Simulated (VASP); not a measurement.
# Os4O in VASP: a series of runs

The runs below take Os4O through single point, relaxation of the atoms, with PBE.

All numbers are computed with VASP 6.6.1; they aren't measurements. Logs are shortened: lines on timing, memory, paths and dates and some standing lists are left out, and cuts for length are marked.

### 1 The cell of the first run

The cell holds a slab with vacuum, 5 atoms: a = 2.740 Å, b = 2.740 Å, c = 25.490 Å, α = 90.00°, β = 90.00°, γ = 60.00°.

### 2 Single point, PBE

INCAR reads:

```
  ALGO = Normal
  DIPOL = 0.5 0.5 0.490
  EDIFF = 1E-6
  ENCUT = 520
  GGA = PE
  IDIPOL = 3
  ISIF = 2
  ISMEAR = -1
  LASPH = T
  LCHARG = F
  LDIPOL = T
  LREAL = F
  LWAVE = F
  NBANDS = 27
  NELM = 80
  PREC = Accurate
  SIGMA = 0.1
```

KPOINTS reads:

```
k-points
0
Gamma
  12 12 1
```

POSCAR reads:

```
Os4O
1.0
    2.7400000000      0.0000000000      0.0000000000
    1.3700000000      2.3729096064      0.0000000000
    0.0000000000      0.0000000000     25.4896900000
Os O
4 1
Direct
    0.6666666667      0.6666666667      0.3256218495
    0.0000000000      0.0000000000      0.4104887113
    0.6666666667      0.6666666667      0.4948085915
    0.0000000000      0.0000000000      0.5851386887
    0.3333333333      0.3333333333      0.6349740453
```

Potentials or basis: VASP PAW PBE potentials, release 64 (Os, O).

Command:

```bash
$ cat potpaw_PBE.64/Os/POTCAR potpaw_PBE.64/O/POTCAR > POTCAR
$ mpirun -np 1 vasp_std > vasp.out
```

OUTCAR:

```text
EDIFF = 1E-6
   ENCUT = 520
   GGA = PE
   ISIF = 2
   ISMEAR = -1
   LASPH = T
   LREAL = F
   NELM = 80
   PREC = Accurate

 ion  position               nearest neighbor table
   1  0.667  0.667  0.326-   2 2.68   2 2.68   2 2.68
   2  0.000  0.000  0.410-   3 2.67   3 2.67   3 2.67   1 2.68   1 2.68   1 2.68
   3  0.667  0.667  0.495-   2 2.67   2 2.67   2 2.67   4 2.79   4 2.79   4 2.79
   4  0.000  0.000  0.585-   5 2.03   5 2.03   5 2.03   3 2.79   3 2.79   3 2.79
   5  0.333  0.333  0.635-   4 2.03   4 2.03   4 2.03

  LATTYP: Found a hexagonal cell.
 ALAT       =     2.7400000000
 C/A-ratio  =     9.3028065693

  Lattice vectors:

 A1 = (  -1.3700000000,  -2.3729096064,   0.0000000000)
 A2 = (   2.7400000000,   0.0000000000,   0.0000000000)
 A3 = (   0.0000000000,   0.0000000000,  25.4896900000)

Analysis of symmetry for initial positions (statically):
=====================================================================
 Subroutine PRICEL returns:
 Original cell was already a primitive cell.

 Routine SETGRP: Setting up the symmetry group for a
 hexagonal supercell.

 Subroutine GETGRP returns: Found  6 space group operations
 (whereof  6 operations were pure point group operations)
 out of a pool of 24 trial point group operations.

The static configuration has the point symmetry C_3v.

Analysis of symmetry for dynamics (positions and initial velocities):
=====================================================================
 Subroutine PRICEL returns:
 Original cell was already a primitive cell.

 Routine SETGRP: Setting up the symmetry group for a
 hexagonal supercell.

 Subroutine GETGRP returns: Found  6 space group operations
 (whereof  6 operations were pure point group operations)
 out of a pool of 24 trial point group operations.

The dynamic configuration has the point symmetry C_3v.

 Subroutine INISYM returns: Found  6 space group operations
 (whereof  6 operations are pure point group operations),
 and found     1 'primitive' translations

----------------------------------------------------------------------------------------

                                     Primitive cell

  volume of cell :     165.7282

  direct lattice vectors                    reciprocal lattice vectors
     2.740000000  0.000000000  0.000000000     0.364963504 -0.210711777  0.000000000
     1.370000000  2.372909606  0.000000000     0.000000000  0.421423554  0.000000000
     0.000000000  0.000000000 25.489690000     0.000000000  0.000000000  0.039231548

  length of vectors
     2.740000000  2.740000000 25.489690000     0.421423554  0.421423554  0.039231548

  position of ions in fractional coordinates (direct lattice)
     0.666666667  0.666666667  0.325621850
     0.000000000  0.000000000  0.410488711
     0.666666667  0.666666667  0.494808592
     0.000000000  0.000000000  0.585138689
     0.333333333  0.333333333  0.634974045

  ion indices of the primitive-cell ions
   primitive index   ion index
                 1           1
                 2           2
                 3           3
                 4           4
                 5           5

----------------------------------------------------------------------------------------

 KPOINTS: k-points

Automatic generation of k-mesh.
 Grid dimensions read from file:
 generate k-points for:   12   12    1

 Generating k-lattice:

  Cartesian coordinates                     Fractional coordinates (reciprocal lattice)
     0.030413625 -0.017559315  0.000000000     0.083333333  0.000000000  0.000000000
     0.000000000  0.035118630  0.000000000     0.000000000  0.083333333  0.000000000
     0.000000000  0.000000000  0.039231548     0.000000000  0.000000000  1.000000000

  Length of vectors
     0.035118630  0.035118630  0.039231548

  Shift w.r.t. Gamma in fractional coordinates (k-lattice)
     0.000000000  0.000000000  0.000000000

 Subroutine IBZKPT returns following result:
 ===========================================

 Found     19 irreducible k-points:

 Following reciprocal coordinates:
            Coordinates               Weight
  0.000000  0.000000  0.000000      1.000000
  0.083333 -0.000000  0.000000      6.000000
  0.166667  0.000000  0.000000      6.000000
  0.250000  0.000000  0.000000      6.000000
  0.333333  0.000000  0.000000      6.000000
  0.416667  0.000000  0.000000      6.000000
[... 11 lines left out ...]
 -0.416667  0.250000  0.000000     12.000000
 -0.333333  0.333333  0.000000      2.000000
   k-points           NKPTS =     19   k-points in BZ     NKDIM =     19   number of bands    NBANDS=     27
   number of dos      NEDOS =    301   number of ions     NIONS =      5
   total plane-waves  NPLWV =  76800
   dimension x,y,z NGX =    20 NGY =   20 NGZ =  192
   dimension x,y,z NGXF=    40 NGYF=   40 NGZF=  384
   ions per type =               4   1
   NGX,Y,Z   is equivalent  to a cutoff of  12.13, 12.13, 12.52 a.u.
   NGXF,Y,Z  is equivalent  to a cutoff of  24.27, 24.27, 25.04 a.u.
 SYSTEM =  unknown system
   PREC   = accura    normal or accurate (medium, high low for compatibility)
   ISTART =      0    job   : 0-new  1-cont  2-samecut
   ICHARG =      2    charge: 1-file 2-atom 10-const
   ISPIN  =      1    spin polarized calculation?
   LNONCOLLINEAR =      F non collinear calculations
   LSORBIT =      F    spin-orbit coupling
   LASPH  =      T    aspherical Exc in radial PAW
   ENCUT  =  520.0 eV  38.22 Ry    6.18 a.u.   5.09  5.09 47.39*2*pi/ulx,y,z
   NELM   =     80;   NELMIN=  2; NELMDL= -5     # of ELM steps
   EDIFF  = 0.1E-05   stopping-criterion for ELM
   LREAL  =      F    real-space projection
   EDIFFG = 0.1E-04   stopping-criterion for IOM
   NSW    =      0    number of steps for IOM
   IBRION =     -1    ionic relax: 0-MD 1-quasi-New 2-CG
   NFREE  =      0    steps in history (QN), initial steepest desc. (CG)
   ISIF   =      2    stress and relaxation
   ISYM   =      2    0-nonsym 1-usesym 2-fastsym
   POTIM  = 0.5000    time-step for ionic-motion
   TEBEG  =    0.0;   TEEND  =   0.0 temperature during run
   PSTRESS=    0.0 pullay stress
   NELECT =      38.0000    total number of electrons
   NUPDOWN=      -1.0000    fix difference up-down
   EMIN   =  10.00;   EMAX   =-10.00  energy-range for DOS
   EFERMI =   0.00;   METHOD = LEGACY
   ISMEAR =    -1;   SIGMA  =   0.10  broadening in eV -4-tet -1-fermi 0-gaus
   EFERMI_NEDOS =   21; number of points for ismear=-14 and -15
   IALGO  =     38    algorithm
   IMIX   =      4    mixing-type and parameters
     AMIX     =   0.40;   BMIX     =  1.00
     AMIX_MAG =   1.60;   BMIX_MAG =  1.00
  volume/ion in A,a.u.               =      33.15       223.68
  Fermi-wavevector in a.u.,A,eV,Ry     =   1.002007  1.893518 13.660484  1.004017
  Thomas-Fermi vector in A             =   2.134466
   LORBIT       =      0    0 simple, 1 ext, 2 COOP (PROOUT), +10 PAW based schemes
   GGA     = PE    functional components
[... 5 lines left out ...]
 non-spin polarized calculation
  energy-cutoff  :      520.00
  volume of cell :      165.73
 maximum number of plane-waves:      4489
   NGX = 11   NGY = 11   NGZ = 95

 dipolmoment           0.000000      0.000000     -0.000618 electrons x Angstroem

 number of electron      37.9999997 magnetization

 dipolmoment           0.000000      0.000000      0.030976 electrons x Angstroem

 Free energy of the ion-electron system (eV)
  ---------------------------------------------------
  ext. energy  EPLUGINS =         0.00000000
  ---------------------------------------------------
  free energy    TOTEN  =       -49.45854849 eV

  energy without entropy =      -49.36569796  energy(sigma->0) =      -49.41212323

 E-fermi :  -0.2112     XC(G=0):  -6.0144

 val. band max:       -0.2308813256   @ k =   0.3333   0.0833   0.0000
 cond. band min:      -0.0280816575   @ k =  -0.4167   0.1667   0.0000
 fundamental gap:      0.2027996681
 Fermi energy:        -0.2112278822

 k-point     1 :       0.0000    0.0000    0.0000
  band No.  band energies     occupation
      1     -20.8682      2.00000
      2     -10.4241      2.00000
      3      -9.1512      2.00000
      4      -8.3489      2.00000
      5      -7.6537      2.00000
      6      -6.0041      2.00000
[... 19 lines left out ...]
     26       1.2479      0.00000
     27       1.6377      0.00000

 k-point     2 :       0.0833   -0.0000    0.0000
  band No.  band energies     occupation
      1     -20.8091      2.00000
      2     -10.1653      2.00000
      3      -8.9246      2.00000
      4      -8.1041      2.00000
      5      -7.3876      2.00000
      6      -6.3421      2.00000
[... 19 lines left out ...]
     26       1.4589      0.00000
     27       1.7160      0.00000

 k-point     3 :       0.1667    0.0000    0.0000
  band No.  band energies     occupation
      1     -20.6520      2.00000
      2      -9.4638      2.00000
      3      -8.3516      2.00000
      4      -7.5396      2.00000
      5      -6.8366      2.00000
      6      -6.7057      2.00000
[... 19 lines left out ...]
     26       1.8765      0.00000
     27       1.9008      0.00000

 k-point     4 :       0.2500    0.0000    0.0000
  band No.  band energies     occupation
      1     -20.4477      2.00000
      2      -8.6608      2.00000
      3      -7.9764      2.00000
      4      -7.2013      2.00000
      5      -6.6030      2.00000
      6      -6.2157      2.00000
[... 19 lines left out ...]
     26       2.1092      0.00000
     27       2.6752      0.00000
[... 366 lines left out ...]
      4      -6.4935      2.00000
      5      -6.1821      2.00000
      6      -6.0683      2.00000
[... 19 lines left out ...]
     26       4.5310      0.00000
     27       5.7072      0.00000

 k-point    18 :      -0.4167    0.2500    0.0000
  band No.  band energies     occupation
      1     -19.9827      2.00000
      2      -8.0511      2.00000
      3      -6.9023      2.00000
      4      -6.3930      2.00000
      5      -6.1082      2.00000
      6      -6.0176      2.00000
[... 19 lines left out ...]
     26       5.9193      0.00000
     27       6.4838      0.00000

 k-point    19 :      -0.3333    0.3333    0.0000
  band No.  band energies     occupation
      1     -19.9543      2.00000
      2      -8.0543      2.00000
      3      -6.6796      2.00000
      4      -6.2244      2.00000
      5      -5.9554      2.00000
      6      -5.7051      2.00000
[... 19 lines left out ...]
     26       5.7910      0.00000
     27       7.3048      0.00000

------------------------ aborting loop because EDIFF is reached ----------------------------------------

 vacuum level on the upper side and lower side of the slab       (xc-potential included)         0.150        -0.711

  FORCE on cell =-STRESS in cart. coord.  units (eV):
  Direction    XX          YY          ZZ          XY          YZ          ZX
  --------------------------------------------------------------------------------------
  -------------------------------------------------------------------------------------
  Total       -0.6343884     -0.6343884     -1.5917266      0.0000000      0.0000000     -0.0000000
  in kB       -6.1329514     -6.1329514    -15.3880204      0.0000000      0.0000000     -0.0000000
  external PRESSURE =      -9.2179744 kB  Pullay stress =       0.0000000 kB

 VOLUME and BASIS-vectors are now :
 -----------------------------------------------------------------------------
  energy-cutoff  :      520.00
  volume of cell :      165.73
      direct lattice vectors                 reciprocal lattice vectors
     2.740000000  0.000000000  0.000000000     0.364963504 -0.210711777  0.000000000
     1.370000000  2.372909606  0.000000000     0.000000000  0.421423554  0.000000000
     0.000000000  0.000000000 25.489690000     0.000000000  0.000000000  0.039231548

 POSITION                                       TOTAL-FORCE (eV/Angst)
 -----------------------------------------------------------------------------------
      2.74000      1.58194      8.30000         0.000000      0.000000      0.886193
      0.00000      0.00000     10.46323         0.000000      0.000000     -0.883948
      2.74000      1.58194     12.61252         0.000000      0.000000     -0.027664
      0.00000      0.00000     14.91500         0.000000      0.000000     -0.244017
      1.37000      0.79097     16.18529        -0.000000     -0.000000      0.269437
 -----------------------------------------------------------------------------------
    total drift:                                0.000001      0.000000     -0.001831

  FREE ENERGIE OF THE ION-ELECTRON SYSTEM (eV)
  ---------------------------------------------------
  free  energy   TOTEN  =       -49.4585484947 eV

  energy  without entropy=      -49.3656979621  energy(sigma->0) =      -49.41212323

 vacuum level on the upper side and lower side of the slab         5.922         5.060
```

Wall time 4.2 min (1 thread of Intel Xeon Platinum 8375C at 2.90GHz (Ice Lake), shared host); peak memory 0.29 GiB.

Results:

```yaml
Free_energy: -49.4585 eV
Largest_force: 0.886 eV/Å
Band_gap_on_the_k_mesh: zero (bands 19 and 20 overlap by 2.69 eV)
```

Forces in eV/Å, atoms in the order of the input:
```
Os   0.000  0.000  0.886
Os   0.000  0.000 -0.884
Os   0.000  0.000 -0.028
Os   0.000  0.000 -0.244
O    0.000  0.000  0.269
```

Caveat: spin-orbit coupling is left out, which moves the levels of the heavy elements.

### 3 Relaxation of the atoms, PBE

INCAR reads:

```
SYSTEM = Os4O
PREC = Accurate
ENCUT = 520
EDIFF = 1E-6
ISMEAR = -1
SIGMA = 0.1
LREAL = .False.
LASPH = .True.
NELM = 100
ALGO = Normal
ISIF = 2
LWAVE = .False.
LCHARG = .False.
LDIPOL = .True.
IDIPOL = 3
DIPOL = 0.5 0.5 0.489
GGA = PE
IBRION = 2
NSW = 80
EDIFFG = -0.01
```

KPOINTS reads:

```
regular mesh
0
Gamma
  12 12 1
  0 0 0
```

POSCAR reads:

```
Os4O
1.0
    2.7400000000      0.0000000000      0.0000000000
    1.3700000000      2.3729096064      0.0000000000
    0.0000000000      0.0000000000     25.4896900000
Os O
4 1
Selective dynamics
Direct
    0.6666666667      0.6666666667      0.3256218495  F F F
    0.0000000000      0.0000000000      0.4104887113  F F F
    0.6666666667      0.6666666667      0.4953555732  T T T
    0.0000000000      0.0000000000      0.5802224350  T T T
    0.3333333333      0.3333333333      0.6344055445  T T T
```

Potentials or basis: VASP PAW PBE potentials, release 64 (Os, O).

Command:

```bash
$ cat potpaw_PBE.64/Os/POTCAR potpaw_PBE.64/O/POTCAR > POTCAR
$ mpirun -np 1 vasp_std > vasp.out
```

Wall time 17 min (1 thread of Intel Xeon Platinum 8375C at 2.90GHz (Ice Lake), shared host); peak memory 0.3 GiB.

Results (log left out):

| Item | Value |
| --- | --- |
| Free energy | -49.4602 eV |
| Energy gained by relaxing | 29.8 meV/atom |
| Ionic steps | 11 |
| Band gap on the k mesh | zero (bands 19 and 20 overlap by 2.70 eV) |

The path:
| step | energy change (eV) | largest force on free atoms (eV/Å) | pressure (GPa) |
| --- | --- | --- | --- |
| 1 | 0.0000 | 2.6229 | -1.05 |
| 2 | -0.0354 | 2.2834 | 1.27 |
| 3 | -0.1370 | 0.3161 | -0.14 |
| 4 | -0.1413 | 0.1586 | -0.35 |
| 5 | -0.1420 | 0.1933 | -0.47 |
| 6 | -0.1449 | 0.1861 | -0.59 |
| 7 | -0.1467 | 0.2334 | -0.81 |
| 8 | -0.1481 | 0.1564 | -0.98 |
| 9 | -0.1489 | 0.0387 | -1.23 |
| 10 | -0.1489 | 0.0288 | -1.23 |
| 11 | -0.1490 | 0.0045 | -1.19 |

Final structure:
```yaml
crystal:
  lattice:
    - [2.74000, 0.00000, 0.00000]
    - [1.37000, 2.37291, 0.00000]
    - [0.00000, 0.00000, 25.48969]
  atoms:
    - { symbol: Os, position: [0.66667, 0.66667, 0.32562] }
    - { symbol: Os, position: [0.00000, 0.00000, 0.41049] }
    - { symbol: Os, position: [0.66667, 0.66667, 0.49482] }
    - { symbol: Os, position: [0.00000, 0.00000, 0.58512] }
    - { symbol: O, position: [0.33333, 0.33333, 0.63545] }
```

Levels at points of the mesh, in eV from the Fermi level:
```tsv
k point	band 14	band 15	band 16	band 17	band 18	band 19	band 20	band 21	band 22	band 23
(0.00, 0.00, 0.00)	-2.48	-2.21	-2.21	-2.20	-1.67	-1.67	-0.74	-0.74	-0.03	0.52
(0.50, 0.00, 0.00)	-1.67	-1.42	-0.97	0.60	0.79	1.47	1.62	2.08	2.47	2.50
```

Caveat: spin-orbit coupling is left out, which moves the levels of the heavy elements.

The gap in the log of VASP goes by the Fermi energy; the results here count the filled bands.